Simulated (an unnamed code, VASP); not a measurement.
# RbReCl3 in two plane-wave programs

Aim: how closely do two programs agree when they are given the same cell, functional and k mesh? The cell is generated by rule, not measured, and may not be a known phase. The cell is taken from a series of runs on this material, whose earlier steps may have relaxed, scaled, displaced or heated it; both programs get it as it stands.

Method: plane waves, with VASP 6.6.1 beside it; PBEsol, in the unnamed code.

The structure was built from a prototype and need not be the compound's stable phase.

### Step 1. The structure

It takes space group Pm-3m (No. 221, cubic). The conventional cell has a = 5.366 Å, b = 5.366 Å, c = 5.366 Å, α = 90.00°, β = 90.00°, γ = 90.00°. Nearest to Rb lie 12 Cl at 3.79 Å. Re has 6 Cl at 2.68 Å nearest. Cl has 2 Re at 2.68 Å and 4 Rb at 3.79 Å nearest. Farther neighbours and most contacts between anions are not listed.

Structure file:

```cif
data_structure
_symmetry_space_group_name_H-M 'P 1'
_symmetry_Int_Tables_number 1
_cell_length_a 5.3658
_cell_length_b 5.3658
_cell_length_c 5.3658
_cell_angle_alpha 90.000
_cell_angle_beta 90.000
_cell_angle_gamma 90.000
_cell_volume 154.49
loop_
_atom_site_label
_atom_site_type_symbol
_atom_site_fract_x
_atom_site_fract_y
_atom_site_fract_z
_atom_site_occupancy
Rb1 Rb 0.00000 0.00000 0.00000 1
Re2 Re 0.50000 0.50000 0.50000 1
Cl3 Cl 0.50000 0.50000 0.00000 1
Cl4 Cl 0.50000 0.00000 0.50000 1
Cl5 Cl 0.00000 0.50000 0.50000 1
```

### Step 2. The unnamed code: relaxation of cell and atoms, PBEsol

The unnamed code runs on its default PAW (the set named soft_2) files.

The relaxed volume is the usual yardstick between codes: in a stiff, nearly cubic crystal its relative difference is about their pressure difference at one cell divided by the bulk modulus.

Input file input.yaml:

```yaml
crystal:
  lattice:
    - [5.3658, 0.0, 0.0]
    - [0.0, 5.3658, 0.0]
    - [0.0, 0.0, 5.3658]
  atoms:
    - { symbol: Rb, position: [0.0, 0.0, 0.0] }
    - { symbol: Re, position: [0.5, 0.5, 0.5] }
    - { symbol: Cl, position: [0.5, 0.5, 0.0] }
    - { symbol: Cl, position: [0.5, 0.0, 0.5] }
    - { symbol: Cl, position: [0.0, 0.5, 0.5] }
kpoints:
  mp_grid: { grid: [4, 4, 4] }
hamiltonian:
  xc: pbesol
scf:
  occupations: { method: fermi_dirac, width: 0.02 }
relax:
  f_tol: 0.01
  max_steps: 80
  cell: {}
output:
  write_density: true
  write_potential: true
  elf: true
  volumetric_format: npy
```

Run with:

```console
$ dft run input.yaml --threads 4 --pin off --max-ram 9216MiB --backend cpu --events-out ev --progress --plain --runs-dir out
```

Numbers of over 12 decimals in the logs are rounded to 6 here.

What it wrote:

```text
Engine: dft, x86_64-unknown-linux-gnu
Pseudopotentials: kind: paw
Pseudopotential: Rb, paw, valence charge 9, recommended cutoff 420 eV (normal), Rb.paw
Pseudopotential: Re, paw, valence charge 15, recommended cutoff 420 eV (normal), Re.paw
Pseudopotential: Cl, paw, valence charge 7, recommended cutoff 420 eV (normal), Cl.paw
Functional definition: PBEsol
  exchange = pbesol_x
  correlation = pbesol_c
Crystal: 5 atoms, lattice volume = 154.491 Å³
Basis set: ecut = 420 eV, 2969 PW (Γ), exchange–correlation on 72×72×72 points (8 copies of the dense FFT grid, shifted against one another)
Bands: 28, of which v1, the nominal top of the filled ones, is band 23 counted from 1 (22 counted from 0)
Symmetry: 48 space group operations
Space group: Pm-3m (ITA 221), of the structure as read, at distance tolerance 5.4e-5 Å
k-points: 10 of 64
Non-local potential: Rb, projectors of the file, l = 0: 3, l = 1: 2, l = 2: 2
Non-local potential: Re, projectors of the file, l = 0: 3, l = 1: 2, l = 2: 2, l = 3: 1
Non-local potential: Cl, projectors of the file, l = 0: 2, l = 1: 2, l = 2: 2
PAW form: soft (Blöchl's): semilocal exchange-correlation on the pseudo side does not see the compensation charge
PAW frozen core: Rb, regenerated for the run's functional, and the local potential with it (the file was generated under x = pbe(κ = 0.804, μ = 0.219515), c = pbe(β = 0.066725))
PAW frozen core: Re, regenerated for the run's functional, and the local potential with it (the file was generated under x = pbe(κ = 0.804, μ = 0.219515), c = pbe(β = 0.066725))
PAW frozen core: Cl, regenerated for the run's functional, and the local potential with it (the file was generated under x = pbe(κ = 0.804, μ = 0.219515), c = pbe(β = 0.066725))
PAW one-centre angular grid: Rb, 110 points (default); XC on 64 Gauss nodes
PAW one-centre angular grid: Re, 590 points (default); XC on 64 Gauss nodes
PAW one-centre angular grid: Cl, 110 points (default); XC on 64 Gauss nodes
Initial density: superposition of atomic densities (neutral atoms: chi_scale 0, normalization atom), corrected by the library's trained network
Initial wavefunctions: pseudopotential atomic-orbital guess
Functional: x = pbesol(κ = 0.804, μ = 0.123457), c = pbesol(β = 0.046)
SCF iter   1: F=—  HF=-17137.651688 eV  |F-HF|=—  |Δ(HF+E_count)|=         —  Δρ=1.68e-2  dr2=2.32e-1  ethr=1.77e-3  ⟨swp⟩=7.3  Hψ=1254  notcnv=0
preconditioner: auto → LDOS  [metal: Δε(μ)=0.003 eV  Ē_g=9.388 eV  σ=0.020 eV  W_gap=0.04  n_scr=26 (ndim 8)  ℏωp=17.7 eV  f_vac=0.068  D(μ)=11.81/eV (n_scr^D=146)  β→1.0]
SCF iter   2: F=—  HF=-17137.618349 eV  |F-HF|=—  |Δ(HF+E_count)|=   3.33e-2  Δρ=4.25e-3  dr2=3.52e-2  ethr=5.16e-4  ⟨swp⟩=2.0  Hψ=402  notcnv=0  defer=4
SCF iter   3: F=—  HF=-17137.615298 eV  |F-HF|=—  |Δ(HF+E_count)|=   3.05e-3  Δρ=2.50e-3  dr2=2.28e-2  ethr=7.83e-5  ⟨swp⟩=2.1  Hψ=330  notcnv=0  defer=4
SCF iter   4: F=—  HF=-17137.611802 eV  |F-HF|=—  |Δ(HF+E_count)|=   3.50e-3  Δρ=1.33e-3  dr2=5.56e-3  ethr=5.06e-5  ⟨swp⟩=2.3  Hψ=433  notcnv=0  defer=4
SCF iter   5: F=—  HF=-17137.610392 eV  |F-HF|=—  |Δ(HF+E_count)|=   1.41e-3  Δρ=1.52e-4  dr2=4.40e-5  ethr=1.23e-5  ⟨swp⟩=2.3  Hψ=435  notcnv=0  defer=4
SCF iter   6: F=—  HF=-17137.610490 eV  |F-HF|=—  |Δ(HF+E_count)|=   9.87e-5  Δρ=4.38e-5  dr2=2.52e-6  ethr=9.78e-8  ⟨swp⟩=2.2  Hψ=462  notcnv=0  defer=4
SCF iter   7: F=-17137.610490 eV  HF=-17137.610490 eV  |F-HF|=9.17e-8  |Δ(HF+E_count)|=   2.67e-7  Δρ=9.57e-6  dr2=8.51e-8  ethr=2.22e-10  ⟨swp⟩=7.3  Hψ=2055  notcnv=0
SCF 1 converged in 7 iterations: F = -17137.610490 eV  dr2 = 8.51e-8
  greatest PAW one-centre occupation: 0.999 electrons in one spin orbital (limit 2), on the Re atom at site 1 (counted from 0), in its partial waves of l = 0
relax step   1: F+E_penalty+E_count = -17137.61049012 eV  Δ(F+E_penalty+E_count) = +0.000e0 eV  max|allowed force component| = 2.624e-29 eV/Å  Δτ_max = 0.0000 Å  P = -9.132 GPa  Ω = 154.491 Å³  (7 SCF iters, dr2 threshold 1.00e-7 eV, accepted)
[...]
relax step   3: F+E_penalty+E_count = -17139.25758136 eV  Δ(F+E_penalty+E_count) = -5.290e-1 eV  max|allowed force component| = 7.056e-29 eV/Å  Δτ_max = 0.0000 Å  P = -0.544 GPa  Ω = 113.565 Å³  energy of the carried Pulay correction = +2.725e-3 eV  (7 SCF iters, dr2 threshold 5.00e-7 eV, accepted)
[...]
relax step   4: F+E_penalty+E_count = -17139.25905484 eV  Δ(F+E_penalty+E_count) = -1.473e-3 eV  max|allowed force component| = 2.855e-29 eV/Å  Δτ_max = 0.0000 Å  P = +0.237 GPa  Ω = 112.185 Å³  energy of the carried Pulay correction = +2.832e-3 eV  (5 SCF iters, dr2 threshold 5.00e-7 eV, accepted)
[...]
relax step   5: F+E_penalty+E_count = -17139.25932294 eV  Δ(F+E_penalty+E_count) = -2.681e-4 eV  max|allowed force component| = 1.930e-29 eV/Å  Δτ_max = 0.0000 Å  P = +0.002 GPa  Ω = 112.588 Å³  energy of the carried Pulay correction = +2.800e-3 eV  (5 SCF iters, dr2 threshold 1.40e-7 eV, accepted)
[...]
relax step   6: F+E_penalty+E_count = -17139.25672562 eV  Δ(F+E_penalty+E_count) = +2.597e-3 eV  max|allowed force component| = 6.784e-30 eV/Å  Δτ_max = 0.0000 Å  P = -0.001 GPa  Ω = 112.588 Å³  stress off target by 5.38e-4 GPa  SCF on the basis re-selected at this cell (its energy is not comparable with the rows above)  (7 SCF iters)
basis re-selected at this cell: Δ(F+E_penalty+E_count) = +2.597e-3 eV, ΔP = -0.003 GPa vs the last step (what re-selecting the basis moved, of the pressure what is left beyond the Pulay correction that the steps carried, after the strain that the cell walked since its last selection, with what the two solves' SCF thresholds leave and, on support functions, any second-order correction that the steps lacked; it is no m [...]
SCF converged after 7 iterations
Free energy (F): -17139.256726 eV
Harris-Foulkes:  -17139.256726 eV  (|F-HF|=3.64e-12)
Internal energy: -17139.246731 eV  (E = F + TS)
E sigma→0 (E₀):  -17139.251728 eV
Entropy (-TS):   -0.009995 eV (-1.999 meV/atom)
Fermi energy:    8.932484 eV
--- Per-component energies (eV) ---
  E_band       = -341.305806
  E_kinetic    = 1220.244269
  E_local      = -2881.686066  (includes V_loc(G=0)·N_el)
  E_nonlocal   = 317.603855
  E_hartree    = 990.871876
  E_xc         = -846.793828
  E_vxc        = -802.827874  (∫ρ·V_xc dr)
  E_paw        = -13027.004162  (= ΣΔE_a)
  E_vpaw       = -176.384122  (= ΣTr[D̂ρ^β])
  E_aug_tail   = 0.000203  (compensation charges beyond the density's cutoff)
  E_ewald      = -2913.075106
  E_core_change = 0.592229  (= ΣΔE_core)
  E_smearing   = -0.009995  (= −TS)
  E_closure    = -0.000000  (closes the sum)
  Σ components = -17139.256726   (vs F -17139.256726, Δ=0.00e0)
--- Forces (eV/Å), atoms counted from 1 ---
  atom   1  Rb    -0.00000000    -0.00000000     0.00000000
  atom   2  Re    -0.00000000     0.00000000     0.00000000
  atom   3  Cl    -0.00000000     0.00000000     0.00000000
  atom   4  Cl    -0.00000000     0.00000000     0.00000000
  atom   5  Cl     0.00000000     0.00000000    -0.00000000
  max |Σ_I F_I| component: 1.87e-29 eV/Å
--- Stress (GPa, compression-positive) ---
       -0.000538      -0.000000      -0.000000
       -0.000000      -0.000538       0.000000
       -0.000000       0.000000      -0.000538
  P = ⅓ Tr σ = -0.0005 GPa (-0.005 kbar)
--- Band table (eV; the first three rows and the last of 10) ---
  k-point 0: bands = [... 19 lower, 4.8951, 7.0076, 7.0076, 7.0076, 8.5834, 8.5834, 10.5002, 11.3744, ... 1 higher]
  k-point 1: bands = [... 19 lower, 4.7132, 7.0396, 7.9437, 7.9437, 8.5914, 9.3364, 12.1738, 12.2583, ... 1 higher]
  k-point 2: bands = [... 19 lower, 4.6338, 7.0723, 8.5985, 8.8049, 8.8049, 9.5063, 13.3702, 13.7014, ... 1 higher]
  k-point 9: bands = [... 19 lower, 5.3747, 9.5715, 9.5715, 9.5715, 12.5217, 12.6935, 12.6935, 12.6935, ... 1 higher]
--- Relaxed structure (5 steps of the walk, 5 accepted, 1 SCFs on fresh bases) ---
  F+E_penalty+E_count = -17139.25672562 eV   max|allowed force component| = 6.784e-30 eV/Å   (the final SCF, on the basis selected at the relaxed cell)
  cell:  # Å, volume = 112.5877 Å³
    - [4.828701, 0, 0]
    - [0, 4.828701, 0]
    - [0, 0, 4.828701]
  atoms:
    - { symbol: Rb, position: [0, 0, 0] }
    - { symbol: Re, position: [0.5, 0.500000, 0.500000] }
    - { symbol: Cl, position: [0.5, 0.500000, 0] }
    - { symbol: Cl, position: [0.5, 0, 0.500000] }
    - { symbol: Cl, position: [0, 0.500000, 0.500000] }
```

It took 2.8 s on 4 threads of Intel Xeon 6975P-C (Granite Rapids), shared host; peak memory 0.52 GiB.

(Part 1 of 2 ends here.)

[Lines on the potential files, build, host, timing and source positions are cut from VASP's logs without a mark.]

[Logs are printed without paths, hosts, clocks, repeated set-up lines and the standing remarks that a program may print on its own settings, such as how far it seeks lower states.]

[Hosts, paths, dates, database ids (printed as entryN), source tags and the programs' standing remarks are cut or masked in the printed files.]

[VASP runs that did not converge can be left out without a line of their own.]
